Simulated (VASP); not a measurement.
# RbMoO3 (Pm-3m) in VASP: a series of runs

Runs on RbMoO3. Level: LDA. Tasks: single point, relaxation of cell and atoms.

Program: VASP 6.6.1. These are calculated values, not measurements. Logs are shortened: lines on timing, memory, paths and dates and some standing lists are left out, and cuts for length are marked.

## (1) The cell of the first run

It takes space group Pm-3m (No. 221, cubic). Conventional cell: a = 3.915 Å, b = 3.915 Å, c = 3.915 Å, α = 90.00°, β = 90.00°, γ = 90.00°. Rb (site symmetry m-3m) has 12 O at 2.77 Å and 8 Mo at 3.39 Å within 3.6 Å. Within 2.6 Å of Mo (site symmetry m-3m) lie 6 O at 1.96 Å. Within 2.6 Å of O (site symmetry 4/mmm) lie 2 Mo at 1.96 Å.

## (2) Single point, LDA

File INCAR:

```
PREC = Accurate ; ENCUT = 520
EDIFF = 1E-6 ; ISMEAR = -1
SIGMA = 0.02 ; LREAL = False
LASPH = True ; NELM = 80
ALGO = Normal ; ISIF = 2
LWAVE = False ; LCHARG = False
NBANDS = 28
```

File KPOINTS:

```
Automatic mesh
0
Gamma
  6 6 6
```

File POSCAR:

```
RbMoO3
1.0
    3.9148088401      0.0000000000      0.0000000000
    0.0000000000      3.9148088401      0.0000000000
    0.0000000000      0.0000000000      3.9148088401
Rb Mo O
1 1 3
Direct
    0.0000000000      0.0000000000      0.0000000000
    0.5000000000      0.5000000000      0.5000000000
    0.5000000000      0.5000000000      0.0000000000
    0.5000000000      0.0000000000      0.5000000000
    0.0000000000      0.5000000000      0.5000000000
```

Potentials or basis: VASP PAW LDA potentials, release 64 (Rb_sv, Mo_sv, O).

On the command line:

```
cat potpaw_LDA.64/Rb_sv/POTCAR potpaw_LDA.64/Mo_sv/POTCAR potpaw_LDA.64/O/POTCAR > POTCAR
mpirun -np 1 vasp_std > vasp.out
```

OUTCAR:

```text
PREC = Accurate
   ENCUT = 520
   EDIFF = 1E-6
   ISMEAR = -1
   LREAL = False
   LASPH = True
   NELM = 80
   ISIF = 2

 ion  position               nearest neighbor table
   1  0.000  0.000  0.000-   3 2.77   4 2.77   5 2.77   4 2.77   5 2.77   3 2.77   5 2.77   5 2.77
                             3 2.77   4 2.77   4 2.77   3 2.77   2 3.39   2 3.39   2 3.39   2 3.39
   2  0.500  0.500  0.500-   3 1.96   4 1.96   5 1.96   3 1.96   4 1.96   5 1.96   1 3.39   1 3.39
                             1 3.39   1 3.39   1 3.39   1 3.39   1 3.39   1 3.39
   3  0.500  0.500  0.000-   2 1.96   2 1.96   1 2.77   1 2.77   1 2.77   1 2.77
   4  0.500  0.000  0.500-   2 1.96   2 1.96   1 2.77   1 2.77   1 2.77   1 2.77
   5  0.000  0.500  0.500-   2 1.96   2 1.96   1 2.77   1 2.77   1 2.77   1 2.77

  LATTYP: Found a simple cubic cell.
 ALAT       =     3.9148088401

  Lattice vectors:

 A1 = (   3.9148088401,   0.0000000000,   0.0000000000)
 A2 = (   0.0000000000,   3.9148088401,   0.0000000000)
 A3 = (   0.0000000000,   0.0000000000,   3.9148088401)

Analysis of symmetry for initial positions (statically):
=====================================================================
 Subroutine PRICEL returns:
 Original cell was already a primitive cell.

 Routine SETGRP: Setting up the symmetry group for a
 simple cubic supercell.

 Subroutine GETGRP returns: Found 48 space group operations
 (whereof 48 operations were pure point group operations)
 out of a pool of 48 trial point group operations.

The static configuration has the point symmetry O_h .

Analysis of symmetry for dynamics (positions and initial velocities):
=====================================================================
 Subroutine PRICEL returns:
 Original cell was already a primitive cell.

 Routine SETGRP: Setting up the symmetry group for a
 simple cubic supercell.

 Subroutine GETGRP returns: Found 48 space group operations
 (whereof 48 operations were pure point group operations)
 out of a pool of 48 trial point group operations.

The dynamic configuration has the point symmetry O_h .

 Subroutine INISYM returns: Found 48 space group operations
 (whereof 48 operations are pure point group operations),
 and found     1 'primitive' translations

----------------------------------------------------------------------------------------

                                     Primitive cell

  volume of cell :      59.9973

  direct lattice vectors                    reciprocal lattice vectors
[... 91 lines left out ...]
   NSW    =      0    number of steps for IOM
   IBRION =     -1    ionic relax: 0-MD 1-quasi-New 2-CG
   NFREE  =      0    steps in history (QN), initial steepest desc. (CG)
   ISIF   =      2    stress and relaxation
   ISYM   =      2    0-nonsym 1-usesym 2-fastsym
   POTIM  = 0.5000    time-step for ionic-motion
   TEBEG  =    0.0;   TEEND  =   0.0 temperature during run
   PSTRESS=    0.0 pullay stress
   NELECT =      41.0000    total number of electrons
   NUPDOWN=      -1.0000    fix difference up-down
   EMIN   =  10.00;   EMAX   =-10.00  energy-range for DOS
   EFERMI =   0.00;   METHOD = LEGACY
   ISMEAR =    -1;   SIGMA  =   0.02  broadening in eV -4-tet -1-fermi 0-gaus
   EFERMI_NEDOS =   21; number of points for ismear=-14 and -15
   IALGO  =     38    algorithm
   IMIX   =      4    mixing-type and parameters
     AMIX     =   0.40;   BMIX     =  1.00
     AMIX_MAG =   1.60;   BMIX_MAG =  1.00
  volume/ion in A,a.u.               =      12.00        80.98
  Fermi-wavevector in a.u.,A,eV,Ry     =   1.441979  2.724945 28.290635  2.079303
  Thomas-Fermi vector in A             =   2.560550
   LORBIT       =      0    0 simple, 1 ext, 2 COOP (PROOUT), +10 PAW based schemes
   GGA     = CA    functional components
   LHFCALC =     F    Hartree Fock is set to
   AEXX    =    0.0000 exact exchange contribution
   IVDW    =     0    specifies the selected vdW correction
   LEPSILON=     F    determine dielectric tensor
   LRPA    =     F    only Hartree local field effects (RPA)
 non-spin polarized calculation
  energy-cutoff  :      520.00
  volume of cell :       60.00
 maximum number of plane-waves:      1640
 NGX is ok and might be reduce to    30
   NGX = 15   NGY = 15   NGZ = 15

 number of electron      41.0000003 magnetization

 Free energy of the ion-electron system (eV)
  ---------------------------------------------------
  ext. energy  EPLUGINS =         0.00000000
  ---------------------------------------------------
  free energy    TOTEN  =       -40.95931678 eV

  energy without entropy =      -40.95724959  energy(sigma->0) =      -40.95828319

 E-fermi :   5.5551     XC(G=0): -12.0019

 val. band max:        5.5316161073   @ k =   0.1667   0.1667   0.0000
 cond. band min:       5.6272642416   @ k =   0.1667   0.1667   0.1667
 fundamental gap:      0.0956481343
 Fermi energy:         5.5551442520

 k-point     1 :       0.0000    0.0000    0.0000
  band No.  band energies     occupation
      1     -56.8702      2.00000
      2     -31.1803      2.00000
      3     -31.1803      2.00000
      4     -31.1803      2.00000
      5     -19.7714      2.00000
      6     -13.5189      2.00000
[... 609 lines left out ...]
     27      13.8318      0.00000
     28      13.8318      0.00000

------------------------ aborting loop because EDIFF is reached ----------------------------------------

  FORCE on cell =-STRESS in cart. coord.  units (eV):
  Direction    XX          YY          ZZ          XY          YZ          ZX
  --------------------------------------------------------------------------------------
  -------------------------------------------------------------------------------------
  Total        0.4289876      0.4289876      0.4289876     -0.0000000     -0.0000000      0.0000000
  in kB       11.4557533     11.4557533     11.4557533     -0.0000000     -0.0000000      0.0000000
  external PRESSURE =      11.4557533 kB  Pullay stress =       0.0000000 kB

 VOLUME and BASIS-vectors are now :
 -----------------------------------------------------------------------------
  energy-cutoff  :      520.00
  volume of cell :       60.00
      direct lattice vectors                 reciprocal lattice vectors
     3.914808840  0.000000000  0.000000000     0.255440314  0.000000000  0.000000000
     0.000000000  3.914808840  0.000000000     0.000000000  0.255440314  0.000000000
     0.000000000  0.000000000  3.914808840     0.000000000  0.000000000  0.255440314

 POSITION                                       TOTAL-FORCE (eV/Angst)
 -----------------------------------------------------------------------------------
      0.00000      0.00000      0.00000         0.000000      0.000000      0.000000
      1.95740      1.95740      1.95740         0.000000      0.000000      0.000000
      1.95740      1.95740      0.00000         0.000000      0.000000      0.000000
      1.95740      0.00000      1.95740         0.000000      0.000000      0.000000
      0.00000      1.95740      1.95740         0.000000      0.000000      0.000000
 -----------------------------------------------------------------------------------
    total drift:                                0.000000      0.000000     -0.000000

  FREE ENERGIE OF THE ION-ELECTRON SYSTEM (eV)
  ---------------------------------------------------
  free  energy   TOTEN  =       -40.9593167775 eV

  energy  without entropy=      -40.9572495931  energy(sigma->0) =      -40.95828319
```

OSZICAR:

```text
N       E                     dE             d eps       ncg     rms          rms(c)
DAV:   1     0.353630793605E+03    0.35363E+03   -0.24153E+04  1120   0.148E+03
DAV:   2    -0.326768779782E+02   -0.38631E+03   -0.37671E+03  1340   0.391E+02
DAV:   3    -0.493477126412E+02   -0.16671E+02   -0.16551E+02  1276   0.829E+01
DAV:   4    -0.497322291736E+02   -0.38452E+00   -0.38414E+00  1700   0.106E+01
DAV:   5    -0.497373170296E+02   -0.50879E-02   -0.50876E-02  1328   0.103E+00    0.466E+01
DAV:   6    -0.417408869859E+02    0.79964E+01   -0.43218E+01  1160   0.470E+01    0.107E+01
DAV:   7    -0.411365219639E+02    0.60437E+00   -0.60458E+00  1176   0.186E+01    0.130E+01
DAV:   8    -0.409867298019E+02    0.14979E+00   -0.84694E-01  1220   0.725E+00    0.240E+00
DAV:   9    -0.409636551163E+02    0.23075E-01   -0.46530E-02  1280   0.180E+00    0.880E-01
DAV:  10    -0.409593527430E+02    0.43024E-02   -0.12631E-02  1272   0.851E-01    0.214E-01
DAV:  11    -0.409593161860E+02    0.36557E-04   -0.73839E-04  1456   0.171E-01    0.498E-02
DAV:  12    -0.409593170749E+02   -0.88891E-06   -0.43264E-05  1420   0.512E-02    0.233E-02
DAV:  13    -0.409593167775E+02    0.29737E-06   -0.18830E-06   972   0.120E-02
   1 F= -.40959317E+02 E0= -.40958283E+02  d E =-.206718E-02
```

stdout:

```text
POSCAR found type information on POSCAR RbMoO
 POSCAR found :  3 types and       5 ions
 scaLAPACK will be used
 LDA part: xc-table for (Slater(with rela. corr.)+CA(PZ))
 , standard interpolation
 POSCAR, INCAR and KPOINTS ok, starting setup
 FFT: planning ... GRIDC
 FFT: planning ... GRID_SOFT
 FFT: planning ... GRID
 WAVECAR not read
 entering main loop
```

It took 16 s on 1 thread of AMD EPYC 9R45 (Zen 5), shared host; peak memory 0.14 GiB.

Results:

```
Free energy : -40.9593 eV
Pressure    : 1.1 GPa
```

Levels at points of the mesh, in eV from the Fermi level:
| k point | band 18 | band 19 | band 20 | band 21 | band 22 | band 23 |
| --- | --- | --- | --- | --- | --- | --- |
| (0.00, 0.00, 0.00) | -2.53 | -2.53 | -2.53 | -1.46 | -1.46 | -1.46 |
| (0.50, 0.00, 0.00) | -3.81 | -3.01 | -3.01 | -1.34 | 1.47 | 1.47 |
| (0.50, 0.50, 0.00) | -3.01 | -3.01 | -2.10 | 1.49 | 1.49 | 2.39 |
| (0.50, 0.50, 0.50) | -2.05 | -2.05 | -2.05 | 2.62 | 2.62 | 2.62 |

Caveat: an odd number of electrons without spin polarisation forces a metal; a magnetic or distorted state may lie lower.

## (3) Relaxation of cell and atoms, LDA

This run uses another cell than the first one, of 13.87 Å³/atom, 1.156 times its volume.

File INCAR:

```
ALGO     = Normal         # electronic algorithm
EDIFF    = 1E-6           # SCF threshold, eV
EDIFFG   = -0.01          # ionic threshold
ENCUT    = 600            # plane-wave cutoff, eV
GGA      = CA             # functional
IBRION   = 2              # ionic algorithm
ISIF     = 3              # what is computed and relaxed
ISMEAR   = -1             # smearing method
LASPH    = T              # aspherical terms in the spheres
LCHARG   = F              # write CHGCAR
LREAL    = F              # projectors in reciprocal space
LWAVE    = F              # write WAVECAR
NELM     = 60             # most SCF steps
NSW      = 100            # ionic steps
PREC     = Accurate       # precision mode
SIGMA    = 0.02           # smearing width, eV
```

File KPOINTS:

```
k-points
0
Gamma
  6 6 6
```

POSCAR, as its differences from that of step 2:

```diff
@@ -2,5 +2,5 @@
 1.0
-    3.9148088401      0.0000000000      0.0000000000
-    0.0000000000      3.9148088401      0.0000000000
-    0.0000000000      0.0000000000      3.9148088401
+    4.1085000000      0.0000000000      0.0000000000
+    0.0000000000      4.1085000000      0.0000000000
+    0.0000000000      0.0000000000      4.1085000000
 Rb Mo O
```

Potentials or basis: VASP PAW LDA potentials, release 64 (Rb_sv, Mo_sv, O).

On the command line:

```
cat potpaw_LDA.64/Rb_sv/POTCAR potpaw_LDA.64/Mo_sv/POTCAR potpaw_LDA.64/O/POTCAR > POTCAR
mpirun -np 1 vasp_std > vasp.out
```

It took 2 min on 1 thread of AMD EPYC 9R45 (Zen 5), shared host; peak memory 0.18 GiB.

It converged, with:

```
Free energy                            : -40.9903 eV
Relaxed volume                         : 12.04 Å³/atom
Relaxed cell                           : a = 3.920 Å, b = 3.920 Å, c = 3.920 Å, α = 90.00°, β = 90.00°, γ = 90.00°
Space group after relaxing (to 0.05 Å) : Pm-3m (No. 221)
Energy gained by relaxing              : 143.9 meV/atom
Ionic steps                            : 7
Pressure after relaxing                : 0.0 GPa
```

Step by step:
```csv
step,energy change (eV),largest force (eV/Å),pressure (GPa),volume (Å³)
1,0.0000,0.0000,-22.06,69.35
2,0.3126,0.0000,45.59,51.90
3,-0.7186,0.0000,-0.95,60.48
4,-0.7194,0.0000,-0.18,60.27
5,-0.7192,0.0000,0.45,60.10
6,-0.7192,0.0000,-0.52,60.36
7,-0.7194,0.0000,0.02,60.22
```

Final structure:
```
Rb Mo O
1.0
     3.91966    0.00000    0.00000
     0.00000    3.91966    0.00000
     0.00000    0.00000    3.91966
Rb Mo O
1 1 3
Cartesian
  0.0000 0.0000 3.9197
  1.9598 1.9598 1.9598
  1.9598 1.9598 3.9197
  1.9598 0.0000 1.9598
  0.0000 1.9598 1.9598
```

Levels at points of the mesh, in eV from the Fermi level:
```tsv
k point	band 17	band 18	band 19	band 20	band 21	band 22	band 23	band 24
(0.00, 0.00, 0.00)	-3.22	-2.52	-2.52	-2.52	-1.45	-1.45	-1.45	2.39
(0.50, 0.00, 0.00)	-4.14	-3.79	-3.00	-3.00	-1.34	1.46	1.46	2.40
(0.50, 0.50, 0.00)	-3.84	-3.00	-3.00	-2.09	1.48	1.48	2.38	3.86
(0.50, 0.50, 0.50)	-5.12	-2.04	-2.04	-2.04	2.60	2.60	2.60	7.08
```

Caveat: an odd number of electrons without spin polarisation forces a metal; a magnetic or distorted state may lie lower.
